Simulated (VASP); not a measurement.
# YAl2Pd5 under strain

How does the pressure of YAl2Pd5 answer to a change of volume? The bands are shown for each cell. All runs use PBEsol. Left out of this account: 1 further run (self-consistent run: a reference on another mesh). The start is a computed cell from the Materials Project.

Method: PBEsol; plane waves and PAW (Y_sv, Al, Pd), in VASP 6.6.1.

### 1. Starting point

It takes space group I4/mmm (No. 139, tetragonal). Conventional cell: a = 4.111 Å, b = 4.111 Å, c = 14.890 Å, α = 90.00°, β = 90.00°, γ = 90.00°. Nearest to Y lie 12 Pd at 2.91 to 2.98 Å. Nearest to Al lie 8 Pd at 2.55 to 2.61 Å. Nearest to Pd lie 4 Y at 2.91 Å and 8 Pd at 2.98 Å. Nearest to Pd lie 4 Al at 2.55 to 2.61 Å and 6 Pd at 2.91 to 2.98 Å and 2 Y at 2.98 Å. Farther neighbours are not listed.

### 2. Bands, cell as listed

The mesh alone shows little of the dispersion and can miss band extrema, so KPOINTS_OPT adds a path through the symmetry points after the self-consistent cycle. PBEsol restores the gradient expansion of exchange and is tuned for the cells of solids.

INCAR reads:

```
SYSTEM = YAl2Pd5
PREC = Accurate
ENCUT = 400
EDIFF = 1E-06
NELM = 100
ISMEAR = -1
SIGMA = 0.05
LREAL = .FALSE.
ALGO = Normal
GGA = PS
NBANDS = 53
LASPH = .TRUE.
LORBIT = 11
LWAVE = .FALSE.
LCHARG = .FALSE.
KPAR = 8
```

POSCAR reads:

```
YAl2Pd5
1.0
    0.0000000000     -4.1108770000      0.0000000000
   -4.1108770000      0.0000000000      0.0000000000
    2.0554385000     -2.0554385000     -7.4450840500
Y Al Pd
1 2 5
Direct
    0.0000000000      0.0000000000      0.0000000000
    0.7466854600      0.2533145400      0.5066290800
    0.2533145400      0.7466854600      0.4933709200
    0.5000000000      0.5000000000      0.0000000000
    0.8551761700      0.6448238300      0.2896476600
    0.3551761700      0.1448238300      0.2896476600
    0.1448238300      0.3551761700      0.7103523400
    0.6448238300      0.8551761700      0.7103523400
```

KPOINTS reads:

```
Automatic mesh
0
Gamma
8 8 8
0 0 0
```

KPOINTS_OPT reads:

```
Line mode
12
Line-mode
Reciprocal
  0.00000000   0.00000000   0.00000000 GAMMA
  0.50000000  -0.50000000   0.50000000 X

  0.50000000  -0.50000000   0.50000000 X
  0.53811007  -0.46188993   0.50000000 Y

  0.53811007  -0.46188993   0.50000000 Y
  0.53811007   0.00000000   0.26905504 S

  0.53811007   0.00000000   0.26905504 S
  0.00000000   0.00000000   0.00000000 GAMMA

  0.00000000   0.00000000   0.00000000 GAMMA
  0.00000000   0.00000000  -0.50000000 Z

  0.00000000   0.00000000  -0.50000000 Z
  0.46188993   0.00000000  -0.26905504 S1

  0.46188993   0.00000000  -0.26905504 S1
  0.50000000   0.00000000   0.00000000 N

  0.50000000   0.00000000   0.00000000 N
  0.50000000  -0.50000000   0.25000000 P

  0.50000000  -0.50000000   0.25000000 P
  0.46188993  -0.46188993  -0.03811007 Y1

  0.46188993  -0.46188993  -0.03811007 Y1
  0.00000000   0.00000000  -0.50000000 Z

  0.50000000  -0.50000000   0.50000000 X
  0.50000000  -0.50000000   0.25000000 P
```

PAW data sets: Y_sv, Al and Pd (PBE family, release 64).

Command:

```sh
$ mpirun -np 8 vasp_std
```

Log:

```text
[banner, memory and clock lines left out]
running    8 mpi-ranks, on    1 nodes
 distrk:  each k-point on    1 cores,    8 groups
 distr:  one band on    1 cores,    1 groups

 POSCAR found type information on POSCAR Y AlPd
 POSCAR found :  3 types and       8 ions
|                                                                             |
|           W    W    AA    RRRRR   N    N  II  N    N   GGGG   !!!           |
|           W    W   A  A   R    R  NN   N  II  NN   N  G    G  !!!           |
|           W    W  A    A  R    R  N N  N  II  N N  N  G       !!!           |
|           W WW W  AAAAAA  RRRRR   N  N N  II  N  N N  G  GGG   !            |
|           WW  WW  A    A  R   R   N   NN  II  N   NN  G    G                |
|           W    W  A    A  R    R  N    N  II  N    N   GGGG   !!!           |
|                                                                             |
|     For optimal performance we recommend to set                             |
|       NCORE = 2 up to number-of-cores-per-socket                            |
|     NCORE specifies how many cores store one orbital (NPAR=cpu/NCORE).      |
|     This setting can greatly improve the performance of VASP for DFT.       |
|     The default, NCORE=1 might be grossly inefficient on modern             |
|     multi-core architectures or massively parallel machines. Do your        |
|     Unfortunately you need to use the default for GW and RPA                |
|     calculations (for HF NCORE is supported but not extensively tested      |
|     yet).                                                                   |
|                                                                             |

|                                                                             |
|               ----> ADVICE to this user running VASP <----                  |
|                                                                             |
|     You enforced a specific xc type in the INCAR file but a different       |
|     [... a line on the potential file left out ...]
|     I HOPE YOU KNOW WHAT YOU ARE DOING!                                     |
|                                                                             |

 LDA part: xc-table for (Slater+PW92), standard interpolation
 POSCAR, INCAR and KPOINTS ok, starting setup
 FFT: planning ... GRIDC
 FFT: planning ... GRID_SOFT
 FFT: planning ... GRID
 WAVECAR not read
 entering main loop
       N       E                     dE             d eps       ncg     rms          rms(c)
DAV:   1     0.334585593434E+03    0.33459E+03   -0.26970E+04  6254   0.983E+02
DAV:   2    -0.406392151269E+02   -0.37522E+03   -0.34797E+03  6738   0.258E+02
DAV:   3    -0.546514730255E+02   -0.14012E+02   -0.13784E+02  7998   0.481E+01
DAV:   4    -0.549683760205E+02   -0.31690E+00   -0.31557E+00  8610   0.588E+00
DAV:   5    -0.549732789327E+02   -0.49029E-02   -0.49021E-02  7254   0.670E-01    0.401E+01
DAV:   6    -0.528907559280E+02    0.20825E+01   -0.77770E+00  7261   0.164E+01    0.195E+01
DAV:   7    -0.526824205000E+02    0.20834E+00   -0.21268E+00  7004   0.106E+01    0.138E+01
DAV:   8    -0.524748137337E+02    0.20761E+00   -0.10975E+00  7179   0.877E+00    0.275E+00
DAV:   9    -0.524339472496E+02    0.40866E-01   -0.26276E-01  6916   0.470E+00    0.147E+00
DAV:  10    -0.524151305589E+02    0.18817E-01   -0.45607E-02  6917   0.201E+00    0.360E-01
DAV:  11    -0.524150952302E+02    0.35329E-04   -0.59130E-03  7220   0.345E-01    0.143E-01
DAV:  12    -0.524150373801E+02    0.57850E-04   -0.71665E-04  7178   0.173E-01    0.724E-02
DAV:  13    -0.524150028027E+02    0.34577E-04   -0.15050E-04  6881   0.960E-02    0.296E-02
DAV:  14    -0.524150026647E+02    0.13798E-06   -0.85495E-06  6916   0.152E-02
   1 F= -.52415003E+02 E0= -.52406274E+02  d E =-.174577E-01
 Start KPOINTS_OPT (optional k-point list driver)
k-point batch [1-59\132]
       N       E                     dE             ncg
DAV:   1     0.329337609464E+05   -0.36861E+05     6254
DAV:   2     0.111324865928E+05   -0.21801E+05     6762
DAV:   3     0.103338789341E+05   -0.79861E+03     8020
DAV:   4     0.103160915947E+05   -0.17787E+02     8463
DAV:   5     0.103157488755E+05   -0.34272E+00     7258
DAV:   6     0.103157401286E+05   -0.87470E-02     8020
DAV:   7     0.103157398492E+05   -0.27934E-03     7123
DAV:   8     0.103157398387E+05   -0.10522E-04     5636
DAV:   9     0.103157398382E+05   -0.53820E-06     4311
[...]
k-point batch [119-132\132]
       N       E                     dE             ncg
DAV:   1     0.836780248977E+05   -0.17040E+05     1484
DAV:   2     0.785753758959E+05   -0.51026E+04     1626
DAV:   3     0.783870737040E+05   -0.18830E+03     1913
DAV:   4     0.783825154643E+05   -0.45582E+01     1905
DAV:   5     0.783824157456E+05   -0.99719E-01     1735
DAV:   6     0.783824135260E+05   -0.22196E-02     1854
DAV:   7     0.783824134607E+05   -0.65294E-04     1733
DAV:   8     0.783824134581E+05   -0.26144E-05     1355
DAV:   9     0.783824134579E+05   -0.19786E-06     1151
```

Elapsed: 43 s, on 8 MPI ranks of Intel Xeon 6975P-C (Granite Rapids), shared host; peak memory 4 GiB.

The logs omit lines about the potential files and the build; timing stands in the text.

OUTCAR, selected parts (step 2):

```text
ion  position               nearest neighbor table
   1  0.000  0.000  0.000-   4 2.91   4 2.91   4 2.91   4 2.91   6 2.98   7 2.98   8 2.98   5 2.98
                             7 2.98   8 2.98   6 2.98   5 2.98   3 3.77   2 3.77
   2  0.747  0.253  0.507-   7 2.55   8 2.55   8 2.55   7 2.55   5 2.61   6 2.61   5 2.61   6 2.61
                             3 2.91   3 2.91   3 2.91   3 2.91   1 3.77
   3  0.253  0.747  0.493-   5 2.55   6 2.55   5 2.55   6 2.55   7 2.61   8 2.61   7 2.61   8 2.61
                             2 2.91   2 2.91   2 2.91   2 2.91   1 3.77
   4  0.500  0.500  0.000-   1 2.91   1 2.91   1 2.91   1 2.91   6 2.98   7 2.98   8 2.98   6 2.98
                             8 2.98   7 2.98   5 2.98   5 2.98
   5  0.855  0.645  0.290-   3 2.55   3 2.55   2 2.61   2 2.61   6 2.91   6 2.91   6 2.91   6 2.91
                             1 2.98   4 2.98   4 2.98   1 2.98   8 3.13
   6  0.355  0.145  0.290-   3 2.55   3 2.55   2 2.61   2 2.61   5 2.91   5 2.91   5 2.91   5 2.91
                             1 2.98   4 2.98   1 2.98   4 2.98   7 3.13
   7  0.145  0.355  0.710-   2 2.55   2 2.55   3 2.61   3 2.61   8 2.91   8 2.91   8 2.91   8 2.91
                             4 2.98   4 2.98   1 2.98   1 2.98   6 3.13
   8  0.645  0.855  0.710-   2 2.55   2 2.55   3 2.61   3 2.61   7 2.91   7 2.91   7 2.91   7 2.91
                             4 2.98   1 2.98   4 2.98   1 2.98   5 3.13

  LATTYP: Found a body centered tetragonal cell.
 ALAT       =     4.1108770000
 C/A-ratio  =     3.6221390472

 Subroutine GETGRP returns: Found 16 space group operations
 (whereof 16 operations were pure point group operations)

The static configuration has the point symmetry D_4h.

 Found     59 irreducible k-points:

   k-points           NKPTS =     59   k-points in BZ     NKDIM =     59   number of bands    NBANDS=     53

   dimension x,y,z NGX =    28 NGY =   28 NGZ =   54
   dimension x,y,z NGXF=    56 NGYF=   56 NGZF=  108

   ENCUT  =  400.0 eV  29.40 Ry    5.42 a.u.   6.70  6.70 13.03*2*pi/ulx,y,z

   NELECT =      67.0000    total number of electrons

 k-points in reciprocal lattice and weights: Automatic mesh
   0.00000000  0.00000000  0.00000000       0.002
   0.12500000  0.00000000  0.00000000       0.016
   0.25000000  0.00000000  0.00000000       0.016
   0.37500000  0.00000000  0.00000000       0.016
   0.50000000  0.00000000  0.00000000       0.008
   0.12500000  0.12500000  0.00000000       0.008
   0.25000000  0.12500000  0.00000000       0.031
   0.37500000  0.12500000  0.00000000       0.031
   0.50000000  0.12500000  0.00000000       0.031
[...]
-0.12500000  0.12500000  0.37500000       0.008
   0.00000000  0.00000000  0.50000000       0.002

 average (electrostatic) potential at core
       1 -31.0252       2 -71.0021       3 -71.0021       4 -71.3698       5 -71.8799
       6 -71.8799       7 -71.8799       8 -71.8799

 E-fermi :   8.9605

 k-point     1 :       0.0000    0.0000    0.0000
  band No.  band energies     occupation
    ...
     28       7.0246      2.00000
     29       7.0996      2.00000
     30       7.5601      2.00000
     31       7.9233      2.00000
     32       7.9408      2.00000
     33       9.7078      0.00000
     34       9.7078      0.00000
     35      11.6847      0.00000
     36      11.7724      0.00000
     37      11.9810      0.00000
    ...

 k-point     2 :       0.1250    0.0000    0.0000
  band No.  band energies     occupation
    ...
     28       7.0037      2.00000
     29       7.0702      2.00000
     30       7.4888      2.00000
     31       7.6438      2.00000
     32       7.7683      2.00000
     33       9.1083      0.09891
     34       9.9471      0.00000
     35      10.6591      0.00000
     36      11.6430      0.00000
     37      11.8106      0.00000
    ...

 k-point     3 :       0.2500    0.0000    0.0000
  band No.  band energies     occupation
    ...
     29       6.9828      2.00000
     30       7.1581      2.00000
     31       7.5022      2.00000
     32       7.5383      2.00000
     33       8.2615      2.00000
     34       9.2427      0.00706
     35      10.4632      0.00000
     36      11.2100      0.00000
     37      11.5101      0.00000
     38      11.7839      0.00000
    ...

  Total       -2.3816773     -2.3816773     -2.5650480      0.0000000      0.0000000     -0.0000000
  in kB      -30.3287796    -30.3287796    -32.6638600      0.0000000      0.0000000     -0.0000000
  external PRESSURE =     -31.1071397 kB  Pullay stress =       0.0000000 kB

  energy-cutoff  :      400.00
  volume of cell :      125.82
      direct lattice vectors                 reciprocal lattice vectors
     0.000000000 -4.110877000  0.000000000     0.000000000 -0.243257096  0.067158409
    -4.110877000  0.000000000  0.000000000    -0.243257096  0.000000000 -0.067158409
     2.055438500 -2.055438500 -7.445084050     0.000000000  0.000000000 -0.134316818

 POSITION                                       TOTAL-FORCE (eV/Angst)
 -----------------------------------------------------------------------------------
      0.00000      0.00000      0.00000         0.000000      0.000000      0.000000
      0.00000     -4.11088     -3.77190        -0.000000      0.000000      0.025110
     -2.05544     -2.05544     -3.67319         0.000000     -0.000000     -0.025110
     -2.05544     -2.05544      0.00000        -0.000000      0.000000      0.000000
     -2.05544     -4.11088     -2.15645         0.000000     -0.000000      0.092397
      0.00000     -2.05544     -2.15645         0.000000     -0.000000      0.092397
      0.00000     -2.05544     -5.28863         0.000000      0.000000     -0.092397
     -2.05544     -4.11088     -5.28863        -0.000000     -0.000000     -0.092397
 -----------------------------------------------------------------------------------
    total drift:                               -0.000000     -0.000000     -0.000000

  FREE ENERGIE OF THE ION-ELECTRON SYSTEM (eV)
  ---------------------------------------------------
  free  energy   TOTEN  =       -52.4150026647 eV

  energy  without entropy=      -52.3975449637  energy(sigma->0) =      -52.40627381

 total charge
# of ion       s       p       d       f       tot
--------------------------------------------------
    1        2.261   6.415   1.002   0.064   9.742
    2        0.389   0.388   0.000   0.000   0.777
    3        0.389   0.388   0.000   0.000   0.777
    4        0.485   0.357   8.548   0.000   9.390
    5        0.505   0.526   8.570   0.000   9.601
    6        0.505   0.526   8.570   0.000   9.601
    7        0.505   0.526   8.570   0.000   9.601
    8        0.505   0.526   8.570   0.000   9.601
--------------------------------------------------
tot          5.543   9.653  43.829   0.064  59.089

[... 3 further parts left out ...]
```

This run has no spin polarisation. Its electron count is odd, so without a moment it is a metal by construction. Spin-orbit coupling is off here; it would split degenerate levels. The cell is typed on its shortest vectors, so the axes of tensors and the coordinates of k-points follow the printed cell and not the standard setting. The PAW data sets were made with PBE, which is usual practice but a small mismatch for other functionals. At this level the cell is under a tension of 3.1 GPa, so at these settings it is away from equilibrium.

This step gave:

- SCF cycles: 14
- electrons: 67
- bands: 53
- irreducible k-points: 59
- symmetry operations: 16
- free energy (TOTEN): -52.4150 eV
- energy at zero smearing: -52.4063 eV
- Fermi energy: 8.960 eV
- pressure: -3.111 GPa
- metallic: yes

The electronic bands at the labelled points (eV, zero at the Fermi level; # counts the bands kept):

| point | #27 | #28 | #29 | #30 | #31 | #32 | #33 | #34 |
| --- | --- | --- | --- | --- | --- | --- | --- | --- |
| Γ | -1.04 | -1.02 | 0.75 | 0.75 | 2.72 | 2.81 | 3.02 | 3.02 |
| 0.45 of the way | -1.52 | -1.52 | -0.24 | 0.17 | 0.48 | 1.36 | 2.35 | 2.92 |
| X | -1.73 | -1.37 | -0.85 | -0.75 | -0.35 | 1.06 | 1.11 | 1.82 |
| 0.45 of the way | -1.74 | -1.37 | -0.84 | -0.73 | -0.32 | 1.07 | 1.11 | 1.82 |
| Y | -1.78 | -1.36 | -0.82 | -0.69 | -0.22 | 1.11 | 1.11 | 1.82 |
| 0.45 of the way | -1.89 | -1.66 | -0.81 | -0.26 | 0.99 | 1.04 | 1.76 | 2.11 |
| S | -1.95 | -1.56 | -1.08 | -0.12 | 1.80 | 1.82 | 1.83 | 2.80 |
| 0.45 of the way | -1.48 | -1.41 | -0.77 | -0.36 | 1.74 | 2.31 | 2.50 | 2.57 |
| Γ | -1.04 | -1.02 | 0.75 | 0.75 | 2.72 | 2.81 | 3.02 | 3.02 |
| 0.55 of the way | -1.04 | -1.02 | 0.55 | 0.55 | 1.60 | 2.57 | 2.59 | 2.59 |
| Z | -1.02 | -0.37 | 0.38 | 0.38 | 0.48 | 2.35 | 2.35 | 2.47 |
| 0.45 of the way | -1.37 | -1.10 | -0.41 | 0.85 | 1.21 | 1.87 | 1.87 | 2.77 |
| S1 | -1.95 | -1.56 | -1.08 | -0.12 | 1.80 | 1.82 | 1.83 | 2.80 |
| 0.45 of the way | -2.00 | -1.56 | -1.02 | -0.27 | 1.64 | 1.81 | 2.06 | 2.77 |
| N | -2.04 | -1.55 | -0.92 | -0.39 | 1.53 | 1.80 | 2.16 | 2.77 |
| 0.55 of the way | -1.78 | -1.63 | -1.17 | -0.16 | 0.53 | 1.13 | 1.65 | 1.99 |
| P | -1.72 | -1.34 | -1.17 | -0.48 | -0.48 | 1.08 | 1.08 | 1.98 |
| 0.45 of the way | -1.61 | -1.57 | -0.98 | -0.61 | -0.36 | 1.08 | 1.10 | 1.88 |
| Y1 | -1.78 | -1.36 | -0.82 | -0.69 | -0.22 | 1.11 | 1.11 | 1.82 |
| 0.55 of the way | -1.28 | -0.94 | -0.18 | 0.17 | 1.14 | 1.69 | 2.05 | 2.17 |
| Z | -1.02 | -0.37 | 0.38 | 0.38 | 0.48 | 2.35 | 2.35 | 2.47 |
| jump to X | -1.73 | -1.37 | -0.85 | -0.75 | -0.35 | 1.06 | 1.11 | 1.82 |
| 0.55 of the way | -1.59 | -1.58 | -0.98 | -0.62 | -0.38 | 1.07 | 1.10 | 1.88 |
| P | -1.72 | -1.34 | -1.17 | -0.48 | -0.48 | 1.08 | 1.08 | 1.98 |

Of the projections kept (Y, Al, Pd), the largest for each band there; the rest of the weight can lie on other orbitals:

| point | #27 | #28 | #29 | #30 | #31 | #32 | #33 | #34 |
| --- | --- | --- | --- | --- | --- | --- | --- | --- |
| Γ | Pd 1.00 | Pd 1.00 | Pd 0.75 | Pd 0.75 | Y 0.52 | Y 0.63 | Pd 0.80 | Pd 0.80 |
| X | Pd 1.00 | Pd 1.00 | Pd 0.71 | Pd 0.82 | Pd 0.94 | Pd 0.80 | Pd 0.72 | Pd 0.69 |
| Y | Pd 0.99 | Pd 1.00 | Pd 0.73 | Pd 0.84 | Pd 0.91 | Pd 0.77 | Pd 0.71 | Pd 0.69 |
| S | Pd 0.95 | Pd 0.99 | Pd 0.85 | Pd 0.76 | Y 0.58 | Pd 0.68 | Pd 0.70 | Y 0.53 |
| Γ | Pd 1.00 | Pd 1.00 | Pd 0.75 | Pd 0.75 | Y 0.52 | Y 0.63 | Pd 0.80 | Pd 0.80 |
| Z | Pd 1.00 | Pd 0.72 | Pd 0.74 | Pd 0.74 | Pd 0.82 | Pd 0.50 | Pd 0.50 | Pd 0.51 |

Force by atom:

| atom | x (eV/Å) | y (eV/Å) | z (eV/Å) | size |
| --- | --- | --- | --- | --- |
| Y1 | 0.0000 | 0.0000 | 0.0000 | 0.0000 |
| Al2 | 0.0000 | 0.0000 | 0.0251 | 0.0251 |
| Al3 | 0.0000 | 0.0000 | -0.0251 | 0.0251 |
| Pd4 | 0.0000 | 0.0000 | 0.0000 | 0.0000 |
| Pd5 | 0.0000 | 0.0000 | 0.0924 | 0.0924 |
| Pd6 | 0.0000 | 0.0000 | 0.0924 | 0.0924 |
| Pd7 | 0.0000 | 0.0000 | -0.0924 | 0.0924 |
| Pd8 | 0.0000 | 0.0000 | -0.0924 | 0.0924 |

There is no gap at this level.

[end of part 1 of 5]

[Lines on the potential files, build, host, timing and source positions are cut from VASP's logs without a mark.]

[Logs are printed without paths, hosts, clocks, repeated set-up lines and the standing remarks that a program may print on its own settings, such as how far it seeks lower states.]

[Hosts, paths, dates, database ids (printed as entryN), source tags and the programs' standing remarks are cut or masked in the printed files.]

[A measured line is paired with the nearest computed mode of its activity, which favours agreement.]

[In band tables of VASP the shares of atoms and orbitals are scaled to a sum of 1 inside the atoms' spheres.]
